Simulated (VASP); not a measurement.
A 62-atom supercell of GaAs (zinc blende) holds Ga vacancy with a neighbouring As vacancy in charge state +0. Two states are compared, each at its own PBE geometry: one without spin polarisation (0 μB), and one spin-polarised with the total moment held at 2 μB. Single-point energies with HSE06 screened hybrid, VASP's PBE PAW potentials (set 64) (plane waves; VASP). Numerical set-up: PREC = Normal, LREAL = Auto, ISYM = 0, EDIFF = 1E-5, 400 eV cut-off, 1×1×1 Γ-centred mesh, Gaussian smearing of 0.050 eV, potentials Ga As.

The supercell is sampled at Γ alone, which is coarse: total energies, pressure and levels can be off, energies of defects by several tenths of an eV.

The 0 μB run has partly filled levels from the smearing, and an open-shell state with zero total moment, which could lie lower than it, was not tried.

Question: Which of the two computed states lies lower, and by how much?

Answer: The state with 2 μB lies lower, by 0.29 eV.

The cell is a supercell with a defect, built from GaAs (zinc blende). The cell's shape and the atoms' positions come from PBE relaxations.
